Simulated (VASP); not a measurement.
Data:

```
CELL_PARAMETERS angstrom
      4.39638     0.00000     0.00000
      0.00000     4.39638     0.00000
      0.00000     0.00000     6.22536
ATOMIC_POSITIONS crystal
  Zn 0.50000 0.50000 0.50000
  Hg 0.00000 0.00000 0.00000
  Te 0.00000 0.50000 0.27208
  Te 0.50000 0.00000 0.72792
```

Computed with LDA (Ceperley-Alder, Perdew-Zunger) with spin-orbit coupling, VASP's LDA PAW potentials (set 64) (plane waves; VASP). Settings: 400 eV cut-off, 5×5×4 Γ-centred mesh, Gaussian smearing of 0.050 eV, potentials Zn Hg Te.

The job: ZnHgTe2 (space group P-4m2), 4 atoms, LDA+SOC, static run followed by bands along nine high-symmetry lines (5 points each), 400 eV, 5×5×4 Γ-centred mesh. Roughly how much core time does it take on a busy server core?

About 3 core-minutes (one run on a shared machine, a rough figure). It had 21 irreducible k-points, 44 bands, up to 4396 plane-wave coefficients per band (both spinor components together) and 13 electronic steps.

The structure comes from a computed database's ZnHgTe2 entry (P-4m2); how it stands against other phases isn't given here. It was relaxed first, which changed the volume by -6 %.
